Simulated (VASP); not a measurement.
# GeI4 (P6/mmm) in VASP: a series of runs, part 2 of 2

VASP 6.6.1. The steps go on from the part before.

**3. Relaxation of cell and atoms, PBE**

This run uses another cell than the first one, of 53.72 Å³/atom.

INCAR

```
ALGO = Normal
EDIFF = 1E-6
EDIFFG = -0.04
ENCUT = 600
GGA = PE
IBRION = 2
ISIF = 3
ISMEAR = 0
LASPH = True
LCHARG = False
LREAL = False
LWAVE = False
NELM = 100
NSW = 90
PREC = Accurate
SIGMA = 0.1
```

KPOINTS

```
k-points
0
Gamma
  3 3 4
```

POSCAR

```
GeI4
1.0
    7.1903450200      0.0000000000      0.0000000000
   -3.5951725100      6.2270214500      0.0000000000
    0.0000000000      0.0000000000      5.9992597000
Ge I
1 4
Direct
    0.0000000000      0.0000000000      0.5000000000
    0.3333333300      0.6666666700      0.0000000000
    0.6666666700      0.3333333300      0.0000000000
    0.3333333300      0.6666666700      0.5000000000
    0.6666666700      0.3333333300      0.5000000000
```

Potentials or basis: VASP PAW PBE potentials, release 64 (Ge_d, I).

Started as:

```
> cat potpaw_PBE.64/Ge_d/POTCAR potpaw_PBE.64/I/POTCAR > POTCAR
> mpirun -np 1 vasp_std > vasp.out
```

OUTCAR:

```text
EDIFF = 1E-6
   EDIFFG = -0.04
   ENCUT = 600
   GGA = PE
   IBRION = 2
   ISIF = 3
   ISMEAR = 0
   LASPH = True
   LREAL = False
   NELM = 100
   NSW = 90
   PREC = Accurate

 ion  position               nearest neighbor table
   1  0.000  0.000  0.500-
   2  0.333  0.667  0.000-   4 3.00   4 3.00
   3  0.667  0.333  0.000-   5 3.00   5 3.00
   4  0.333  0.667  0.500-   2 3.00   2 3.00
   5  0.667  0.333  0.500-   3 3.00   3 3.00

  LATTYP: Found a hexagonal cell.
 ALAT       =     7.1903450200
 C/A-ratio  =     0.8343493509

  Lattice vectors:

 A1 = (   7.1903450200,   0.0000000000,   0.0000000000)
 A2 = (  -3.5951725100,   6.2270214500,   0.0000000000)
 A3 = (   0.0000000000,   0.0000000000,   5.9992597000)

[... 172 lines left out ...]
  --------------------------------------------------------------------------------------
  -------------------------------------------------------------------------------------
  Total       -1.8556991     -1.8556991      0.2322103      0.0000000      0.0000000      0.0000000
  in kB      -11.0685410    -11.0685410      1.3850464      0.0000000      0.0000000      0.0000000
  external PRESSURE =      -6.9173452 kB  Pullay stress =       0.0000000 kB
[... 182 lines left out ...]
--------------------------------------- Ionic step        6  -------------------------------------------

 number of electron      41.9999991 magnetization

 Free energy of the ion-electron system (eV)
  ---------------------------------------------------
  ext. energy  EPLUGINS =         0.00000000
  ---------------------------------------------------
  free energy    TOTEN  =        -7.89039999 eV

  energy without entropy =       -7.82083827  energy(sigma->0) =       -7.85561913

 E-fermi :   2.5552     XC(G=0):  -7.5737

 val. band max:        2.5499476658   @ k =   0.3333   0.3333   0.2500
 cond. band min:       2.5959479502   @ k =   0.3333  -0.0000   0.0000
 fundamental gap:      0.0460002844
 Fermi energy:         2.5552063382

 k-point     1 :       0.0000    0.0000    0.0000
  band No.  band energies     occupation
      1     -23.7330      2.00000
      2     -23.7330      2.00000
      3     -23.6353      2.00000
      4     -23.6353      2.00000
      5     -23.6014      2.00000
      6     -11.5372      2.00000
[... 273 lines left out ...]
  FREE ENERGIE OF THE ION-ELECTRON SYSTEM (eV)
  ---------------------------------------------------
  free  energy   TOTEN  =        -7.8903999889 eV

  energy  without entropy=       -7.8208382663  energy(sigma->0) =       -7.85561913

 reached required accuracy - stopping structural energy minimisation
```

OSZICAR:

```text
N       E                     dE             d eps       ncg     rms          rms(c)
DAV:   1     0.342213346450E+03    0.34221E+03   -0.18509E+04   476   0.194E+03
DAV:   2     0.471701607060E+02   -0.29504E+03   -0.28981E+03   498   0.376E+02
DAV:   3    -0.537756056600E+01   -0.52548E+02   -0.50383E+02   601   0.145E+02
[... 67 lines left out ...]
DAV:   4    -0.789058481609E+01    0.24497E-02   -0.33894E-03   450   0.324E-01    0.223E-01
DAV:   5    -0.789039873577E+01    0.18608E-03   -0.45813E-04   510   0.218E-01    0.103E-01
DAV:   6    -0.789040218821E+01   -0.34524E-05   -0.59306E-05   474   0.469E-02    0.215E-02
DAV:   7    -0.789039920602E+01    0.29822E-05   -0.10488E-05   471   0.216E-02    0.193E-02
DAV:   8    -0.789039998893E+01   -0.78291E-06   -0.77293E-07   257   0.624E-03
   6 F= -.78904000E+01 E0= -.78556191E+01  d E =-.348933E-02
```

It took 2.9 min on 1 thread of Intel Xeon 6975P-C (Granite Rapids), shared host; peak memory 0.48 GiB.

What came out:

```
Free energy                           : -7.8904 eV
Relaxed volume                        : 45.54 Å³/atom
Relaxed cell                          : a = 6.610 Å, b = 6.610 Å, c = 6.017 Å, α = 90.00°, β = 90.00°, γ = 120.00°
Space group after relaxing (to 0.1 Å) : P6/mmm (No. 191)
Energy gained by relaxing             : 34.1 meV/atom
Ionic steps                           : 6
Pressure after relaxing               : 0.0 GPa
Band gap on the k mesh                : zero (bands 21 and 22 overlap by 1.46 eV)
```

Stress tensor (GPa, compression positive):
```
 0.07  0.00  0.00
 0.00  0.07  0.00
 0.00  0.00 -0.03
```

The path:
| step | energy change (eV) | largest force (eV/Å) | pressure (GPa) | volume (Å³) |
| --- | --- | --- | --- | --- |
| 1 | 0.0000 | 0.0000 | -0.69 | 268.61 |
| 2 | -0.0625 | 0.0000 | -0.68 | 259.66 |
| 3 | -0.1658 | 0.0000 | -0.34 | 233.59 |
| 4 | -0.1671 | 0.0000 | -0.25 | 230.31 |
| 5 | -0.1646 | 0.0000 | 0.42 | 224.48 |
| 6 | -0.1706 | 0.0000 | 0.03 | 227.69 |

Final structure:
```
Ge I
1.0
     6.61028    0.00000    0.00000
    -3.30514    5.72467    0.00000
     0.00000    0.00000    6.01701
Ge I
1 4
Direct
  0.00000 0.00000 0.50000
  0.33333 0.66667 0.00000
  0.66667 0.33333 0.00000
  0.33333 0.66667 0.50000
  0.66667 0.33333 0.50000
```

Levels at points of the mesh, in eV from the Fermi level:
| k point | band 18 | band 19 | band 20 | band 21 | band 22 | band 23 | band 24 | band 25 |
| --- | --- | --- | --- | --- | --- | --- | --- | --- |
| (0.00, 0.00, 0.00) | -1.99 | -0.71 | -0.71 | 0.16 | 0.79 | 0.79 | 2.07 | 2.47 |
| (0.00, 0.00, 0.50) | -2.46 | -2.26 | -1.90 | -1.30 | -1.30 | -0.13 | 0.80 | 0.80 |

Caveat: the volume moved by over 15 % at a fixed basis, so the end points are rough; spin-orbit coupling is left out, which moves the levels of the heavy elements.

**4. Single point, PBE**

This run uses another cell than the first one, of 53.72 Å³/atom.

INCAR

```
SYSTEM = GeI4
ALGO = Normal
EDIFF = 1E-7
ENCUT = 520
GGA = PE
ISIF = 2
ISMEAR = 0
LASPH = .True.
LCHARG = .True.
LELF = .True.
LREAL = .False.
LVHAR = .True.
LWAVE = .False.
NBANDS = 29
NELM = 100
PREC = Accurate
SIGMA = 0.1
```

KPOINTS

```
k-points
0
Gamma
  3 3 4
  0 0 0
```

POSCAR is that of step 3.

Started as:

```
> cat potpaw_PBE.64/Ge_d/POTCAR potpaw_PBE.64/I/POTCAR > POTCAR
> mpirun -np 1 vasp_std > vasp.out
```

Run time: 44 s. Hardware: 1 thread of Intel Xeon 6975P-C (Granite Rapids), shared host; peak memory 0.37 GiB.

The run converged. Its results:

```
Free energy            : -7.7199 eV
Pressure               : -0.7 GPa
Band gap on the k mesh : zero (bands 21 and 22 overlap by 1.28 eV)
```

Stress tensor (GPa, compression positive):
```
-1.11  0.00  0.00
 0.00 -1.11  0.00
 0.00  0.00  0.14
```

Levels at points of the mesh, in eV from the Fermi level:
```csv
k point,band 17,band 18,band 19,band 20,band 21,band 22,band 23,band 24
"(0.00, 0.00, 0.00)",-1.22,-1.22,-0.46,-0.46,0.14,0.44,0.44,2.72
"(0.00, 0.00, 0.50)",-2.04,-1.87,-1.85,-1.58,-1.14,-1.14,-0.14,0.43
```

Caveat: spin-orbit coupling is left out, which moves the levels of the heavy elements.

**5. Relaxation of cell and atoms, PBE**

INCAR

```
SYSTEM = GeI4
PREC = Accurate
ENCUT = 600
EDIFF = 1E-6
ISMEAR = 0
SIGMA = 0.1
LREAL = .False.
LASPH = .True.
NELM = 100
ALGO = Normal
ISIF = 3
LWAVE = .False.
LCHARG = .False.
GGA = PE
IBRION = 2
NSW = 100
EDIFFG = -0.01
```

KPOINTS

```
Automatic mesh
0
Gamma
  9 9 6
  0 0 0
```

POSCAR

```
GeI4
1.0
    6.7040222318      0.0000000000      0.0000000000
   -3.3520111159      5.8058535603      0.0000000000
    0.0000000000      0.0000000000      6.0130413453
Ge I
1 4
Direct
    0.0000000000      0.0000000000      0.5000000000
    0.3333333333      0.6666666667      0.0000000000
    0.6666666667      0.3333333333      0.0000000000
    0.3333333333      0.6666666667      0.5000000000
    0.6666666667      0.3333333333      0.5000000000
```

Started as:

```
> cat potpaw_PBE.64/Ge_d/POTCAR potpaw_PBE.64/I/POTCAR > POTCAR
> mpirun -np 1 vasp_std > vasp.out
```

Run time: 72 min. Hardware: 1 thread of Intel Xeon Platinum 8488C (Sapphire Rapids), shared host; peak memory 0.64 GiB.

The run converged. Its results:

- Free energy: -8.1037 eV
- Relaxed volume: 41.99 Å³/atom
- Relaxed cell: a = 6.158 Å, b = 6.158 Å, c = 6.393 Å, α = 90.00°, β = 90.00°, γ = 120.00°
- Space group after relaxing (to 0.1 Å): P6/mmm (No. 191)
- Energy gained by relaxing: 83.6 meV/atom
- Ionic steps: 20
- Pressure after relaxing: 0.0 GPa
- Band gap on the k mesh: zero (bands 21 and 22 overlap by 1.22 eV)

Step by step:
```tsv
step	energy change (eV)	largest force (eV/Å)	pressure (GPa)	volume (Å³)
1	0.0000	0.0000	0.21	234.04
2	-0.2138	0.0000	-0.97	235.81
3	-0.2664	0.0000	-1.64	236.90
4	-0.2684	0.0000	-1.52	236.69
5	-0.3843	0.0000	-0.89	220.52
6	-0.4001	0.0000	-0.52	214.33
7	-0.3890	0.0000	0.41	202.18
8	-0.4033	0.0000	-0.20	210.26
9	-0.4099	0.0000	-0.09	209.28
10	-0.4071	0.0000	0.52	206.22
11	-0.4150	0.0000	0.09	208.34
12	-0.4158	0.0000	0.29	207.24
13	-0.4164	0.0000	0.19	207.76
14	-0.4165	0.0000	0.20	207.68
15	-0.4163	0.0000	0.14	209.45
16	-0.4174	0.0000	0.13	208.55
17	-0.4181	0.0000	-0.01	210.14
18	-0.4182	0.0000	0.03	209.92
19	-0.4182	0.0000	-0.02	209.99
20	-0.4182	0.0000	0.01	209.94
```

Final structure:
```
CELL_PARAMETERS angstrom
6.15794 0.00000 0.00000
-3.07897 5.33293 0.00000
0.00000 0.00000 6.39298
ATOMIC_POSITIONS crystal
Ge 0.00000 0.00000 0.50000
I 0.33333 0.66667 0.00000
I 0.66667 0.33333 0.00000
I 0.33333 0.66667 0.50000
I 0.66667 0.33333 0.50000
```

Levels at points of the mesh, in eV from the Fermi level:
```csv
k point,band 18,band 19,band 20,band 21,band 22,band 23,band 24,band 25
"(0.00, 0.00, 0.00)",-2.44,-0.55,-0.55,0.20,1.07,1.65,1.65,1.77
"(0.00, 0.00, 0.50)",-2.50,-1.92,-1.50,-0.86,-0.86,0.12,1.66,1.66
```

Caveat: spin-orbit coupling is left out, which moves the levels of the heavy elements.

**6. Summary**

```csv
task,cell,k mesh,cutoff (eV),gap on the mesh (eV),pressure (GPa),relaxed volume (Å³/atom)
single point,"a = 6.704, b = 6.704, c = 6.013 Å, angles 90.0, 90.0, 120.0°, 5 atoms",3 × 3 × 4,520,none,-0.2,-
relaxation of cell and atoms,"relaxed from a = 7.190, b = 7.190, c = 5.999 Å, angles 90.0, 90.0, 120.0°, 5 atoms",3 × 3 × 4,600,none,0.0,45.54
single point,"a = 7.190, b = 7.190, c = 5.999 Å, angles 90.0, 90.0, 120.0°, 5 atoms",3 × 3 × 4,520,none,-0.7,-
relaxation of cell and atoms,"relaxed from a = 6.704, b = 6.704, c = 6.013 Å, angles 90.0, 90.0, 120.0°, 5 atoms",9 × 9 × 6,600,none,0.0,41.99
```

Alike in all rows: level PBE; potentials or basis VASP PAW PBE potentials, release 64 (Ge_d, I); no spin polarisation; smearing gaussian 0.1 eV.

Caveats: some runs use coarse meshes; spin-orbit coupling is left out, which moves the levels of the heavy elements; the volume moved by over 15 % at a fixed basis, so the end points are rough (at least some runs).

Absolute energies hang on the potentials; compare differences alone.

The gap in the log of VASP goes by the Fermi energy; the results here count the filled bands.